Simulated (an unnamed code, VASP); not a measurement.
# PdPt (Pt-Pd-Pd-Pt stack, (111) layers) in two plane-wave programs

Aim: how closely do two programs agree when they are given the same cell, functional and k mesh? The cell is taken from a series of runs on this material, whose earlier steps may have relaxed, scaled, displaced or heated it; both programs get it as it stands.

Main program and level: unnamed code; plane waves, with VASP 6.6.1 beside it; LDA.

**1. The starting structure**

The cell holds 4 atoms: 2 Pt and 2 Pd. Its edges and angles: a = 2.664 Å, b = 2.664 Å, c = 37.275 Å, α = 90.0°, β = 90.0°, γ = 120.0°. It derives from PdPt. Vacuum lies along c.

**2. The unnamed code: zone-centre phonons, LDA**

The unnamed code runs on its PAW soft_1 files.

Second derivatives magnify differences that forces hide, and they need a tight electronic threshold.

Input file input.yaml:

```yaml
crystal:
  lattice:
    - [2.6643989661, -2.7962e-06, 0.0]
    - [-1.3321970614, 2.3074385885, 0.0]
    - [0.0, 0.0, 37.2753573569]
  atoms:
    - { symbol: Pt, position: [0.0, 0.0, 0.1466396072] }
    - { symbol: Pd, position: [0.3333333333, 0.6666666667, 0.2079079767] }
    - { symbol: Pd, position: [0.6666666667, 0.3333333333, 0.267947421] }
    - { symbol: Pt, position: [0.0, 0.0, 0.3292157905] }
  periodic: [true, true, false]
kpoints:
  mp_grid: { grid: [8, 8, 1] }
hamiltonian:
  xc: lda
  pseudopotentials: { kind: paw, paw: { folder: soft_1 }, xc_functional: pbe }
scf:
  occupations: { method: methfessel_paxton, width: 0.2 }
output:
  eigenvalues: true
phonons:
  method: dfpt
  qmesh: [2, 2, 1]
  temperatures: { t_max: 1000, t_step: 50 }
  qpath:
    path:
      - [0.0, 0.0, 0.0]
      - [0.5, 0.0, 0.0]
      - [0.33333333, 0.33333333, 0.0]
      - [0.0, 0.0, 0.0]
    npoints: 10
```

Command:

```
$ dft run input.yaml --threads 4 --pin off --max-ram 12288MiB --backend cpu --events-out ev --progress --plain --runs-dir out
```

Numbers of over 12 decimals in the logs are rounded to 6 here.

Log:

```text
Warning: crystal.symmetry: narrowed to the stabiliser of the run's FFT grids — unitary ops 12 → 6. A phonons.method: dfpt run fills in the rows of the dynamical matrix that it does not solve by its symmetry operations, which is exact only for operations that map its FFT grids onto themselves: filled in by any other, the frequencies could depend on the order in which like atoms are typed, or, by more than the grids' own error, on where the crystal sits among the grids' points. Excluded: 6 operations. The run can therefore solve more perturbations, solve them on more k-points, or both, and cost more. [rest of the remark cut]
Engine: dft, aarch64-unknown-linux-gnu
Pseudopotentials: kind: paw
Pseudopotential: Pt, paw, valence charge 18, recommended cutoff 420 eV (normal), soft_1/Pt.paw
Pseudopotential: Pd, paw, valence charge 18, recommended cutoff 420 eV (normal), soft_1/Pd.paw
Functional definition: SPW92
  exchange = slater_x
  correlation = pw_c
Crystal: 4 atoms, lattice volume = 229.166 Å³
Basis set: ecut = 420 eV, 4595 PW (Γ), exchange–correlation on 36×36×500 points (8 copies of the dense FFT grid, shifted against one another)
Bands: 44, of which v1, the nominal top of the filled ones, is band 36 counted from 1 (35 counted from 0)
Symmetry: 12 space group operations
k-points: 10 of 64 (irreducible under 6 space group operations, time reversal used)
Non-local potential: Pt, projectors of the file, l = 0: 3, l = 1: 2, l = 2: 2, l = 3: 1
Non-local potential: Pd, projectors of the file, l = 0: 2, l = 1: 2, l = 2: 2, l = 3: 1
PAW form: soft (Blöchl's): semilocal exchange-correlation on the pseudo side does not see the compensation charge
PAW frozen core: Pt, regenerated for the run's functional, and the local potential with it (the file was generated under x = pbe(κ = 0.804, μ = 0.219515), c = pbe(β = 0.066725))
PAW frozen core: Pd, regenerated for the run's functional, and the local potential with it (the file was generated under x = pbe(κ = 0.804, μ = 0.219515), c = pbe(β = 0.066725))
PAW one-centre angular grid: Pt, 590 points (default); XC on 64 Gauss nodes
PAW one-centre angular grid: Pd, 590 points (default); XC on 64 Gauss nodes
Initial density: superposition of atomic densities (neutral atoms: chi_scale 0, normalization atom)
Initial wavefunctions: pseudopotential atomic-orbital guess
Functional: x = slater, c = lda
SCF iter   1: F=—  HF=-38186.870986 eV  |F-HF|=—  |Δ(HF+E_count)|=         —  Δρ=1.13e-1  dr2=9.93e1  ethr=3.10e-3  ⟨swp⟩=18.5  Hψ=3599  notcnv=0
preconditioner: auto → LDOS  [metal: Δε(μ)=0.013 eV  Ē_g=7.817 eV  σ=0.200 eV  W_gap=0.05  n_scr=26 (ndim 8)  ℏωp=15.5 eV  f_vac=0.714  D(μ)=5.97/eV (n_scr^D=24)  β→1.0]
SCF iter   2: F=—  HF=-38183.989285 eV  |F-HF|=—  |Δ(HF+E_count)|=    2.88e0  S|Δr|=    0.00e0  Δρ=7.77e-2  dr2=1.15e1  ethr=3.10e-3  ⟨swp⟩=4.3  Hψ=1337  notcnv=0  defer=18
SCF iter   3: F=—  HF=-38180.934338 eV  |F-HF|=—  |Δ(HF+E_count)|=    3.05e0  S|Δr|=    0.00e0  Δρ=2.43e-2  dr2=2.23e0  ethr=3.10e-3  ⟨swp⟩=5.1  Hψ=1413  notcnv=0  defer=24
SCF iter   4: F=—  HF=-38180.489292 eV  |F-HF|=—  |Δ(HF+E_count)|=   4.45e-1  S|Δr|=    0.00e0  Δρ=8.75e-3  dr2=7.67e-1  ethr=3.10e-3  ⟨swp⟩=4.0  Hψ=957  notcnv=0  defer=21
SCF iter   5: F=—  HF=-38180.463943 eV  |F-HF|=—  |Δ(HF+E_count)|=   2.53e-2  S|Δr|=    0.00e0  Δρ=2.73e-3  dr2=1.90e-2  ethr=1.07e-3  ⟨swp⟩=1.5  Hψ=514  notcnv=0  defer=21
SCF iter   6: F=—  HF=-38180.473664 eV  |F-HF|=—  |Δ(HF+E_count)|=   9.72e-3  S|Δr|=    0.00e0  Δρ=1.66e-3  dr2=5.82e-3  ethr=2.64e-5  ⟨swp⟩=3.3  Hψ=1014  notcnv=0  defer=21
SCF iter   7: F=—  HF=-38180.472602 eV  |F-HF|=—  |Δ(HF+E_count)|=   1.06e-3  S|Δr|=    0.00e0  Δρ=4.52e-4  dr2=5.52e-4  ethr=8.08e-6  ⟨swp⟩=3.7  Hψ=990  notcnv=0  defer=21
SCF iter   8: F=—  HF=-38180.472629 eV  |F-HF|=—  |Δ(HF+E_count)|=   2.75e-5  S|Δr|=    0.00e0  Δρ=1.86e-4  dr2=1.51e-4  ethr=7.66e-7  ⟨swp⟩=3.1  Hψ=899  notcnv=0  defer=21
SCF iter   9: F=—  HF=-38180.472633 eV  |F-HF|=—  |Δ(HF+E_count)|=   4.04e-6  S|Δr|=    0.00e0  Δρ=7.50e-5  dr2=2.56e-5  ethr=2.09e-7  ⟨swp⟩=2.2  Hψ=647  notcnv=0  defer=21
SCF iter  10: F=—  HF=-38180.472647 eV  |F-HF|=—  |Δ(HF+E_count)|=   1.37e-5  S|Δr|=    0.00e0  Δρ=1.15e-5  dr2=4.42e-7  ethr=3.55e-8  ⟨swp⟩=2.6  Hψ=788  notcnv=0  defer=21
SCF iter  11: F=—  HF=-38180.472601 eV  |F-HF|=—  |Δ(HF+E_count)|=   4.61e-5  S|Δr|=    0.00e0  Δρ=4.11e-6  dr2=3.70e-8  ethr=6.14e-10  ⟨swp⟩=3.4  Hψ=973  notcnv=0  defer=21
SCF iter  12: F=—  HF=-38180.472601 eV  |F-HF|=—  |Δ(HF+E_count)|=   3.69e-8  S|Δr|=    0.00e0  Δρ=7.37e-7  dr2=2.36e-9  ethr=5.14e-11  ⟨swp⟩=3.3  Hψ=968  notcnv=0  defer=21
SCF iter  13: F=—  HF=-38180.472601 eV  |F-HF|=—  |Δ(HF+E_count)|=   3.57e-9  S|Δr|=    0.00e0  Δρ=3.36e-7  dr2=5.60e-10  ethr=3.27e-12  ⟨swp⟩=3.5  Hψ=965  notcnv=0  defer=21
iter 14 met the thresholds in force, and the SCF goes on: an eigenvalue changes by 1.64 meV, over its tolerance of 1.01 meV (output.eigenvalues, Limitations)
SCF iter  14: F=-38180.472601 eV  HF=-38180.472601 eV  |F-HF|=5.09e-10  |Δ(HF+E_count)|=   1.48e-9  S|Δr|=    0.00e0  Δρ=7.78e-8  dr2=8.31e-12  ethr=1.00e-12  ⟨swp⟩=28.2  Hψ=5021  notcnv=0
SCF iter  15: F=-38180.472601 eV  HF=-38180.472601 eV  |F-HF|=2.55e-10  |Δ(HF+E_count)|=  7.86e-10  S|Δr|=    0.00e0  Δρ=2.08e-8  dr2=2.04e-12  ethr=1.00e-12  ⟨swp⟩=10.4  Hψ=2955  notcnv=0
SCF 1 converged in 15 iterations: F = -38180.472601 eV  dr2 = 2.04e-12
  greatest PAW one-centre occupation: 1.000 electrons in one spin orbital (limit 2), on the Pt atom at site 3 (counted from 0), in its partial waves of l = 0
phonons: the bands overlap, so this run is a metal and interpolates without the dipole-dipole term. If the crystal is really an insulator or semiconductor, its LO-TO splitting is missing
NSCF: frozen V_eff on 10 k-points
NSCF: frozen V_eff on 34 k-points
DFPT response loops at q = (0, 0, 0) (fractional): preconditioner auto → none (partly filled bands, converged f_vac=0.715); β = 0.50; Broyden in place of MSR1
NSCF: frozen V_eff on 68 k-points
DFPT response loops at q = (0, -0.5, 0) (fractional): mixed as the last ones told, above
SCF converged after 15 iterations
Stability not checked: this state was not tested for a lower state beside it, because cold or Methfessel-Paxton smearing, or corrected tetrahedra, fill the levels in a way that the test cannot read (fill_not_monotonic; see scf.lower_state_search)
an eigenvalue changed by more than its tolerance at an iteration that met the thresholds in force, so the SCF went on 1 time: the last check found none over its tolerance
Free energy (F): -38180.472601 eV
Harris-Foulkes:  -38180.472601 eV  (|F-HF|=2.55e-10)
Internal energy: -38180.470083 eV  (E = F + TS)
E sigma→0 (E₀):  -38180.471971 eV
Entropy (-TS):   -0.002518 eV (-0.630 meV/atom)
Fermi energy:    -6.049843 eV
--- Per-component energies (eV) ---
  E_band       = -2519.526613
  E_kinetic    = 2093.273915
  E_local      = -491793.191076  (includes V_loc(G=0)·N_el)
  E_nonlocal   = 1175.247794
  E_hartree    = 244201.937540
  E_xc         = -738.091504
  E_vxc        = -892.793771  (∫ρ·V_xc dr)
  E_paw        = -25779.998497  (= ΣΔE_a)
  E_vpaw       = -1505.941340  (= ΣTr[D̂ρ^β])
  E_aug_tail   = 0.002524  (compensation charges beyond the density's cutoff)
  E_ewald      = 232658.059937
  E_core_change = 2.289285  (= ΣΔE_core)
  E_smearing   = -0.002518  (= −TS)
  E_closure    = -0.000000  (closes the sum)
  Σ components = -38180.472601   (vs F -38180.472601, Δ=0.00e0)
--- Band table (eV; the first three rows and the last of 10) ---
  k-point 0: bands = [... 32 lower, -7.4419, -7.0664, -7.0664, -6.4476, -6.3343, -6.3343, -6.0545, -6.0545, ... 4 higher]
  k-point 1: bands = [... 32 lower, -7.7266, -7.6483, -7.4115, -7.1053, -6.5194, -6.3824, -6.0609, -4.7477, ... 4 higher]
  k-point 2: bands = [... 32 lower, -7.7117, -7.4935, -7.3402, -7.0812, -6.4983, -6.0787, -5.6852, -3.1493, ... 4 higher]
  k-point 9: bands = [... 32 lower, -6.6873, -6.4828, -6.2895, -6.1752, -0.9429, -0.2589, 0.1828, 0.2580, ... 4 higher]
  ° read free of the cell's end (the report's vacuum.weakly_bound_levels)
--- Phonons (Γ-DFPT): 8 representative perturbations + reference (Σ response iterations 55) ---
  ASR residual: 2.279e-4 → 0.000e0 eV/Å²; symmetrization residual: 1.365e-4 eV/Å²
  The last average, over the group as it would stand without the narrowing to the FFT grids, took up to 1.387e-5 eV/Å² of the zone centre's force constants
  ASR residual per site (eV/Å²): 1.55e-5 2.08e-4 2.28e-4 4.33e-5
  Γ frequencies (cm⁻¹): 0.00 0.00 0.00 20.50 20.50 58.69 58.69 75.29 102.36 102.36 160.74 230.60
--- Phonons (arbitrary-q DFPT): 2 irreducible q on the 2×2×1 mesh ---
  q = [0.0000, 0.0000, 0.0000] (star 1, of the zone-centre solve; hermiticity 2.11e-5, symmetrization 2.99e-6, taken by the last average 1.07e-6): -0.00 -0.00 0.00 20.50 20.50 58.69 58.69 75.29 102.36 102.36 160.74 230.60
  q = [0.0000, -0.5000, 0.0000] (star 3, 12 solved perturbations in 356 linear systems a pass and spin channel, the states on 34 of 64 k-point pairs; hermiticity 4.54e-6, symmetrization 1.34e-6, taken by the last average 7.55e-7): 66.79 69.27 116.63 118.75 137.94 147.87 160.03 160.78 186.02 197.47 252.27 261.71
  sum rule: each row above includes the acoustic sum rule's correction from the zone centre's row sums; it moved no ω² by more than (0.76 cm⁻¹)²
  mesh force constants: q→R imaginary residual 1.37e-17; ASR residual 2.279e-4 → 0.000e0 eV/Å²; symmetrization residual 1.066e-14 eV/Å²
  interpolated dispersion: 31 rows × 12 modes
  density of states and harmonic sums: on the 28×28×1 q-mesh, interpolated from the force constants of a 2×2×1 supercell (no non-analytic term)
  largest difference from the sums on the solved wave vectors: F 8.89e-2 eV, S 1.49e-4 and C_V 6.03e-5 eV/K
  zero-point energy: 0.104759 eV/cell   skipped modes (ω ≤ 0): 8, of them read as no rigid motion or as one in doubt: 5 (4.592e-2 modes/cell left out, lowest -13.63 cm⁻¹)   left out of the sums: 4.15e-3 of the cell's modes: C_V's classical limit lies that fraction below 3 k_B per atom; for a crystal, a wire or a layer, F and S can be off by more, and a phonons.interpolated_qmesh denser along its periods is the remedy for the sampling
```

Wall time 3.3 min (4 threads of Arm Neoverse V2, shared host); peak memory 1.2 GiB.

The column dr2 measures how far the density is from self-consistency, as an energy; F and HF (Harris–Foulkes) agree once it is small.

(Continued in part 2 of 3.)

[Lines on the potential files, build, host, timing and source positions are cut from VASP's logs without a mark.]

[Logs are printed without paths, hosts, clocks, repeated set-up lines and the standing remarks that a program may print on its own settings, such as how far it seeks lower states.]

[Hosts, paths, dates, database ids (printed as entryN), source tags and the programs' standing remarks are cut or masked in the printed files.]

[VASP runs that did not converge can be left out without a line of their own.]
